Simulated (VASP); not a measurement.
Method: PBE GGA with D3 dispersion (Becke-Johnson damping), VASP's PBE PAW potentials (set 64) (plane waves; VASP).

VASP ran on this input.

**INCAR**
```
SYSTEM = HgS
PREC = Accurate; ENCUT = 520; LREAL = F
LASPH = T
EDIFF = 1E-7; NELM = 100; ALGO = Normal
LMAXMIX = 6
ISMEAR = -5
GGA = PE; IVDW = 12
ISIF = 2
LWAVE = F; LCHARG = T; LORBIT = 11
NEDOS = 601
```

File KPOINTS:
```
Automatic mesh
0
Gamma
12 12 12
0 0 0
```

### POSCAR
```
HgS
1
    0.0000000000     2.9628039291     2.9628039291
    2.9628039291     0.0000000000     2.9628039291
    2.9628039291     2.9628039291     0.0000000000
Hg S
1 1
Direct
  0.0000000000   0.0000000000   0.0000000000
  0.2500000000   0.2500000000   0.2500000000
```

POTCAR, in this order: Hg S (PBE.64 set). Program: vasp_std.

Unless said otherwise, spin-orbit coupling is left out, though it shifts the bands of the heavy elements here.

Task: Predict the energy per atom (σ→0), dispersion energy, band gap (on the k-mesh).

Result: 
The energy per atom (σ→0) is -2.579 eV/atom and the dispersion energy is -0.615 eV. The band gap (on the k-mesh) is none (metal, semimetal or under 0.01 eV).

File OSZICAR:
```
...
DAV:  12    -0.454247067549E+01   -0.32309E-05   -0.21731E-06  2152   0.108E-02    0.878E-02
DAV:  13    -0.454255665161E+01   -0.85976E-04   -0.24263E-04  1892   0.950E-02    0.299E-01
DAV:  14    -0.454250915498E+01    0.47497E-04   -0.36345E-05  1927   0.552E-02    0.168E-01
DAV:  15    -0.454249076871E+01    0.18386E-04   -0.34832E-05  1897   0.365E-02    0.456E-02
DAV:  16    -0.454248873734E+01    0.20314E-05   -0.42913E-06  2157   0.138E-02    0.563E-03
DAV:  17    -0.454248860075E+01    0.13659E-06   -0.50495E-07  1937   0.531E-03    0.937E-03
DAV:  18    -0.454248861850E+01   -0.17745E-07   -0.39106E-08  1319   0.224E-03
   1 F= -.51574519E+01 E0= -.51574519E+01  d E =0.000000E+00
```

The compound is HgS in the zinc blende structure, metacinnabar; cinnabar is the stable form. It was relaxed first.
